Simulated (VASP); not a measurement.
```
CELL_PARAMETERS angstrom
      0.00000     2.95914     2.95914
      2.95914     0.00000     2.95914
      2.95914     2.95914     0.00000
ATOMIC_POSITIONS crystal
  Pb 0.00000 0.00000 0.00000
  F  0.25000 0.25000 0.25000
  F  0.75000 0.75000 0.75000
```

These are r2SCAN meta-GGA, VASP's PBE PAW potentials (set 64) (plane waves; VASP) values and carry that method's errors. Settings: 600 eV cut-off, 6×6×6 Γ-centred mesh, Gaussian smearing of 0.050 eV, potentials Pb_d F.

Energy and stress use the plane-wave basis of the starting cell.

Problem. The ions, cell shape and volume at an external pressure of 5.0 GPa are relaxed. Predict the relaxed structure.

Solution. 
```
CELL_PARAMETERS angstrom
      0.00000     2.90394     2.90394
      2.90394     0.00000     2.90394
      2.90394     2.90394     0.00000
ATOMIC_POSITIONS crystal
  Pb 0.00000 0.00000 0.00000
  F  0.25000 0.25000 0.25000
  F  0.75000 0.75000 0.75000
```
Space group Fm-3m (225), at a tolerance of 0.03 Å.

Problem. How do energy and volume change from the first to the last step?

Solution. The energy (σ→0) changes by +14.0 meV/atom and the volume by -5.5 %, in 3 ionic steps.

```json
[
 {"step": "1", "E(σ→0) (eV)": "-70.1666", "max force (eV/Å)": "0.000", "pressure (GPa)": "0.00", "volume (Å³)": "51.82"},
 {"step": "2", "E(σ→0) (eV)": "-70.0823", "max force (eV/Å)": "0.000", "pressure (GPa)": "7.41", "volume (Å³)": "47.88"},
 {"step": "3", "E(σ→0) (eV)": "-70.1247", "max force (eV/Å)": "0.000", "pressure (GPa)": "5.01", "volume (Å³)": "48.98"}
]
```

The compound is PbF2 in the fluorite structure, the β form. This run relaxes it under an external pressure of 5 GPa, where fluorite is only metastable: under pressure PbF2 turns into the denser cotunnite-type α form, which a local relaxation from fluorite doesn't reach. Symmetry was kept, so distortions that lower it aren't found.
